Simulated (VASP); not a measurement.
VASP runs on MnNi$_{3}$ (space group Pm-3m) share one base input (PBEsol GGA, plane waves, VASP's PBE PAW potentials (set 64)) and change the settings named in each case.

### POSCAR
```
MnNi3
3.543470
  1.0000000000   0.0000000000   0.0000000000
  0.0000000000   1.0000000000   0.0000000000
  0.0000000000   0.0000000000   1.0000000000
Mn Ni
1 3
direct
  0.0000000000   0.0000000000   0.0000000000
  0.0000000000   0.5000000000   0.5000000000
  0.5000000000   0.0000000000   0.5000000000
  0.5000000000   0.5000000000   0.0000000000
```

**INCAR**
```
SYSTEM = MnNi3
PREC = Accurate
ENCUT = 550
EDIFF = 1E-7
NELM = 100
ALGO = Normal
LREAL = .FALSE.
LASPH = .TRUE.
ISMEAR = 1
SIGMA = 0.1
GGA = PS
LMAXMIX = 4
ISPIN = 2
LORBIT = 10
LWAVE = .FALSE.
LCHARG = .FALSE.
ISIF = 2
```

### KPOINTS
```
Automatic mesh
0
Gamma
8 8 8
0 0 0
```

POTCAR, in this order: Mn_pv Ni (PBE.64 set). Program: vasp_std. The INCAR's line for the spin-polarised start is left out here.

```
change                                    E (eV/atom)  P (GPa)  moment (μB)  −TS (eV)  electronic steps
----------------------------------------  -----------  -------  -----------  --------  ----------------
base run                                      -7.1037    -5.81         4.84   -0.0001                19
NBANDS = 23, NEDOS = 601 (not converged)      -7.0547    -7.02         3.00    0.0005               100
NBANDS = 24, NEDOS = 601                      -7.0979    -6.62         4.53   -0.0010                22
NBANDS = 26, NEDOS = 601                      -7.1037    -5.81         4.84   -0.0002                21
NBANDS = 30, NEDOS = 601                      -7.1037    -5.81         4.84   -0.0001                19
NBANDS = 38, NEDOS = 601                      -7.1037    -5.77         4.84   -0.0001                18
NBANDS = 54, NEDOS = 601                      -7.1037    -5.81         4.84   -0.0001                19
NBANDS = 86, NEDOS = 601                      -7.1037    -5.81         4.84   -0.0001                19
NBANDS = 150, NEDOS = 601                     -7.1037    -5.79         4.84   -0.0001                18
```
  The run has a spin-polarised start. Other spin orders were not tried in this run.

The structure comes from a computed database's MnNi3 entry (Pm-3m); how it stands against other phases isn't given here. The cell was not relaxed at this level.
